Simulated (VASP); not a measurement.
Method: modified Becke-Johnson potential (mBJ) with spin-orbit coupling, VASP's PBE PAW potentials (set 64) (plane waves; VASP).

The input files of a VASP run:

POSCAR:
```
BAs
1
    4.7731239641     0.0000000000     0.0000000000
    0.0000000000     3.3806398473     0.0000000000
    0.0000000000     0.0000000000     3.3788374536
B As
2 2
Direct
  0.0000000000   0.0000000000   0.0000000000
  0.5000000000   0.5000000000   0.5000000000
  0.2500000000   0.0000000000   0.5000000000
  0.7500000000   0.5000000000   0.0000000000
```

KPOINTS:
```
Automatic mesh
0
G
  5 7 7
0 0 0
```

### KPOINTS_OPT
```
k-points along high-symmetry lines
15
Line-mode
Reciprocal
  0.000000   0.000000   0.000000 ! GAMMA
  0.500000   0.500000   0.000000 ! S

  0.000000   0.000000   0.000000 ! GAMMA
  0.000000   0.000000   0.500000 ! Z

  0.000000   0.000000   0.000000 ! GAMMA
  0.500000   0.000000   0.000000 ! X

  0.000000   0.000000   0.000000 ! GAMMA
  0.000000   0.500000   0.000000 ! Y

  0.000000   0.000000   0.000000 ! GAMMA
  0.500000   0.000000   0.500000 ! U

  0.000000   0.000000   0.000000 ! GAMMA
  0.000000   0.500000   0.500000 ! T

  0.500000   0.500000   0.000000 ! S
  0.500000   0.500000   0.500000 ! R

  0.000000   0.000000   0.500000 ! Z
  0.500000   0.500000   0.500000 ! R
```

INCAR:
```
MAGMOM  =  0 0 0 0 0 0 0 0 0 0 0 0
METAGGA  =  MBJ
ALGO  =  Normal   # blocked Davidson
SIGMA  =  0.05
ISMEAR  =  0
PREC  =  Accurate
SYSTEM  =  BAs
LMAXMIX  =  4   # l cut-off of mixed one-centre charges
LASPH  =  .TRUE.   # aspherical one-centre terms
LWAVE  =  .FALSE.
LMIXTAU  =  .TRUE.
NELM  =  200
LORBIT  =  11   # lm-projected
LCHARG  =  .FALSE.
ISIF  =  0
LSORBIT  =  .TRUE.
GGA_COMPAT  =  .FALSE.
EDIFF  =  1E-6
ENCUT  =  520   # plane-wave cut-off (eV)
LREAL  =  .FALSE.   # projection in real space or not
```

POTCAR, in this order: B As (PBE.64 set). Program: vasp_ncl.

Output of the run:

**OUTCAR**
```
 ion  position               nearest neighbor table
   1  0.000  0.000  0.000-   3 2.07   3 2.07   4 2.07   4 2.07
   2  0.500  0.500  0.500-   4 2.07   4 2.07   3 2.07   3 2.07
   3  0.250  0.000  0.500-   1 2.07   1 2.07   2 2.07   2 2.07
   4  0.750  0.500  0.000-   2 2.07   2 2.07   1 2.07   1 2.07
  LATTYP: Found a simple orthorhombic cell.
 ALAT       =     3.3788374536
 B/A-ratio  =     1.0005334360
 C/A-ratio  =     1.4126527333
 Subroutine PRICEL returns following result:
  LATTYP: Found a body centered orthorhombic cell.
 ALAT       =     3.3788374536
 B/A-ratio  =     1.0005334360
 C/A-ratio  =     1.4126527333
 Subroutine GETGRP returns: Found  4 space group operations
The static configuration has the point symmetry C_2v.
The dynamic configuration has the point symmetry C_2v.
The overall configuration has the point symmetry C_2v.
 Subroutine INISYM returns: Found  4 space group operations
 Subroutine IBZKPT returns following result:
 Found     80 irreducible k-points:

 Following reciprocal coordinates:
            Coordinates               Weight
  0.000000  0.000000  0.000000      1.000000
  0.200000  0.000000  0.000000      1.000000
 -0.200000  0.000000  0.000000      1.000000
  0.400000  0.000000  0.000000      1.000000
 -0.400000  0.000000  0.000000      1.000000
  0.000000  0.142857  0.000000      2.000000
  0.200000  0.142857  0.000000      2.000000
 -0.200000 -0.142857  0.000000      2.000000
  0.400000  0.142857  0.000000      2.000000
 -0.400000 -0.142857  0.000000      2.000000
  0.000000  0.285714  0.000000      2.000000
  0.200000  0.285714  0.000000      2.000000
 -0.200000 -0.285714  0.000000      2.000000
  0.400000  0.285714  0.000000      2.000000
 -0.400000 -0.285714  0.000000      2.000000
  0.000000  0.428571  0.000000      2.000000
...
```

### OSZICAR
```
       N       E                     dE             d eps       ncg     rms          rms(c)
DAV:   1     0.298313959468E+03    0.29831E+03   -0.68474E+03  3840   0.118E+03
DAV:   2     0.229731571094E+03   -0.68582E+02   -0.64080E+02  5104   0.183E+02
DAV:   3     0.226354087252E+03   -0.33775E+01   -0.33435E+01  5024   0.408E+01
DAV:   4     0.226317746592E+03   -0.36341E-01   -0.36248E-01  4824   0.426E+00
DAV:   5     0.226317086171E+03   -0.66042E-03   -0.66001E-03  4944   0.456E-01    0.110E+01
DAV:   6     0.228557144947E+03    0.22401E+01   -0.18161E+01  4456   0.266E+01    0.586E+00
DAV:   7     0.228348970730E+03   -0.20817E+00   -0.23794E+01  4376   0.311E+01    0.359E+00
DAV:   8     0.229745961514E+03    0.13970E+01   -0.83746E-01  4632   0.657E+00    0.247E+00
DAV:   9     0.231670499927E+03    0.19245E+01   -0.69206E+00  4240   0.158E+01    0.162E+00
DAV:  10     0.231475355504E+03   -0.19514E+00   -0.40942E+00  3904   0.135E+01    0.132E+00
DAV:  11     0.231791059186E+03    0.31570E+00   -0.96570E-02  4184   0.254E+00    0.878E-01
DAV:  12     0.231789949933E+03   -0.11093E-02   -0.42813E-02  4560   0.162E+00    0.944E-01
DAV:  13     0.232023586117E+03    0.23364E+00   -0.91499E-03  4544   0.976E-01    0.493E-01
DAV:  14     0.232080757857E+03    0.57172E-01   -0.10015E-02  4072   0.908E-01    0.408E-01
DAV:  15     0.232081284653E+03    0.52680E-03   -0.24893E-03  4648   0.412E-01    0.416E-01
DAV:  16     0.232148772419E+03    0.67488E-01   -0.33431E-03  4352   0.410E-01    0.668E-02
DAV:  17     0.232161352581E+03    0.12580E-01   -0.76721E-03  4176   0.583E-01    0.614E-02
DAV:  18     0.232174356837E+03    0.13004E-01   -0.23266E-04  4904   0.129E-01    0.492E-02
DAV:  19     0.232209475927E+03    0.35119E-01   -0.39905E-04  4344   0.136E-01    0.802E-02
DAV:  20     0.232197565176E+03   -0.11911E-01   -0.50308E-05  4768   0.608E-02    0.262E-02
DAV:  21     0.232184050730E+03   -0.13514E-01   -0.29868E-05  4424   0.465E-02    0.235E-02
DAV:  22     0.232188586493E+03    0.45358E-02   -0.31192E-05  4040   0.481E-02    0.400E-03
DAV:  23     0.232190078984E+03    0.14925E-02   -0.23415E-06  4744   0.133E-02    0.173E-03
DAV:  24     0.232190580708E+03    0.50172E-03   -0.27002E-07  2424   0.515E-03    0.124E-03
DAV:  25     0.232190825392E+03    0.24468E-03   -0.82730E-08  2232   0.318E-03    0.114E-03
DAV:  26     0.232190997131E+03    0.17174E-03   -0.45472E-07  2656   0.459E-03    0.986E-04
DAV:  27     0.232190799552E+03   -0.19758E-03   -0.46000E-08  2184   0.149E-03    0.413E-04
DAV:  28     0.232190667784E+03   -0.13177E-03   -0.17425E-08  2136   0.904E-04    0.124E-04
DAV:  29     0.232190699769E+03    0.31984E-04   -0.67711E-09  2096   0.746E-04    0.318E-04
DAV:  30     0.232190577948E+03   -0.12182E-03   -0.25877E-09  2080   0.503E-04    0.659E-05
DAV:  31     0.232190568847E+03   -0.91014E-05   -0.57967E-10  2072   0.200E-04    0.271E-05
DAV:  32     0.232190558769E+03   -0.10078E-04   -0.84593E-11  2048   0.655E-05    0.410E-05
DAV:  33     0.232190565257E+03    0.64881E-05   -0.42735E-11  2064   0.546E-05    0.950E-06
DAV:  34     0.232190559816E+03   -0.54411E-05   -0.27867E-11  2064   0.470E-05    0.188E-05
DAV:  35     0.232190565544E+03    0.57279E-05   -0.47405E-12  2040   0.229E-05    0.315E-06
DAV:  36     0.232190566803E+03    0.12596E-05   -0.29686E-12  2024   0.137E-05    0.136E-06
DAV:  37     0.232190566857E+03    0.53865E-07    0.54949E-13  2016   0.919E-06
   1 F= 0.23219057E+03 E0= 0.23219057E+03  d E =-.343361E-16  mag=     0.0000     0.0000     0.0000
       N       E                     dE             ncg
       N       E                     dE             ncg
```

File OUTCAR:
```
------------------------ aborting loop because EDIFF is reached ----------------------------------------
  volume of cell :       54.52
      direct lattice vectors                 reciprocal lattice vectors
     4.773123964  0.000000000  0.000000000     0.209506396  0.000000000  0.000000000
     0.000000000  3.380639847  0.000000000     0.000000000  0.295801992  0.000000000
     0.000000000  0.000000000  3.378837454     0.000000000  0.000000000  0.295959783
  FREE ENERGIE OF THE ION-ELECTRON SYSTEM (eV)
  ---------------------------------------------------
  free  energy   TOTEN  =       232.1905668570 eV

  energy  without entropy=      232.1905668570  energy(sigma->0) =      232.19056686

     CMBJ =    1.0000

     CMBJA=   -0.0120

     CMBJB=    1.0230

     CMBJE=    0.5000

    CMBJ =    1.2132

 total charge

# of ion       s       p       d       tot
------------------------------------------
    1        0.668   1.155   0.000   1.823
    2        0.668   1.155   0.000   1.823
    3        1.197   1.707   0.102   3.005
    4        1.197   1.707   0.102   3.005
--------------------------------------------------
tot          3.730   5.724   0.203   9.658

 magnetization (x)

# of ion       s       p       d       tot
------------------------------------------
    1        0.000   0.000   0.000   0.000
    2        0.000   0.000   0.000   0.000
    3       -0.000  -0.000  -0.000  -0.000
    4       -0.000  -0.000  -0.000  -0.000
--------------------------------------------------
tot         -0.000  -0.000  -0.000  -0.000

 magnetization (y)

# of ion       s       p       d       tot
------------------------------------------
    1       -0.000   0.000   0.000  -0.000
    2       -0.000   0.000   0.000  -0.000
    3        0.000   0.000  -0.000  -0.000
    4        0.000   0.000  -0.000  -0.000
--------------------------------------------------
tot         -0.000   0.000  -0.000  -0.000

 magnetization (z)

# of ion       s       p       d       tot
------------------------------------------
    1        0.000   0.000   0.000   0.000
    2        0.000   0.000   0.000   0.000
    3        0.000   0.000   0.000   0.000
    4        0.000   0.000   0.000   0.000
--------------------------------------------------
tot          0.000   0.000   0.000   0.000

 Ion:    1  E_soc:     -0.0000078

 Ion:    2  E_soc:     -0.0000078

 Ion:    3  E_soc:     -0.0198743

 Ion:    4  E_soc:     -0.0198743
```
(Selected blocks of OUTCAR.)

File OUTCAR:
```
 val. band max:        5.9715118592   @ k =   0.0000   0.0000   0.0000

 cond. band min:       7.6463476981   @ k =   0.2000   0.0000   0.0000


 Fermi energy:         6.2404448937

 k-point     1 :       0.0000    0.0000    0.0000
  band No.  band energies     occupation
      1      -9.3508      1.00000
      2      -9.3508      1.00000
      3      -5.0781      1.00000
      4      -5.0781      1.00000
      5      -2.6499      1.00000
      6      -2.6499      1.00000
      7       1.8949      1.00000
      8       1.8949      1.00000
      9       2.0213      1.00000
     10       2.0213      1.00000
     11       5.7633      1.00000
     12       5.7633      1.00000
     13       5.9607      1.00000
     14       5.9607      1.00000
     15       5.9715      1.00000
     16       5.9715      1.00000
     17       7.8343      0.00000
     18       7.8343      0.00000
     19       8.0340      0.00000
     20       8.0340      0.00000
     21       9.5670      0.00000
     22       9.5670      0.00000
     23       9.7574      0.00000
     24       9.7577      0.00000

 k-point     2 :       0.2000    0.0000    0.0000
  band No.  band energies     occupation
      1      -9.1311      1.00000
      2      -9.1311      1.00000
      3      -6.0688      1.00000
      4      -6.0688      1.00000
      5      -1.3875      1.00000
      6      -1.3875      1.00000
      7       2.1184      1.00000
      8       2.1184      1.00000
      9       2.2450      1.00000
     10       2.2450      1.00000
     11       4.9041      1.00000
     12       4.9041      1.00000
     13       5.1131      1.00000
     14       5.1131      1.00000
     15       5.1965      1.00000
     16       5.1965      1.00000
     17       7.6463      0.00000
     18       7.6463      0.00000
     19       8.7886      0.00000
     20       8.7886      0.00000
     21       9.2298      0.00000
     22       9.2298      0.00000
     23      10.6588      0.00000
     24      10.6588      0.00000
...
```

mBJ is a potential without an energy functional, so only the levels count.

The compound is BAs in the zinc blende structure. This periodic cell, without vacuum, stands for a (110) film at a nominal in-plane strain of +0 % and +0 %. Its axes are slightly off the cubic ratio of √2, and this small distortion splits the top of the valence band at Γ, which is fourfold degenerate in the cubic crystal. The cell holds two primitive cells, so its k-points are folded: the lowest empty levels at Γ come from the cubic zone's X point.
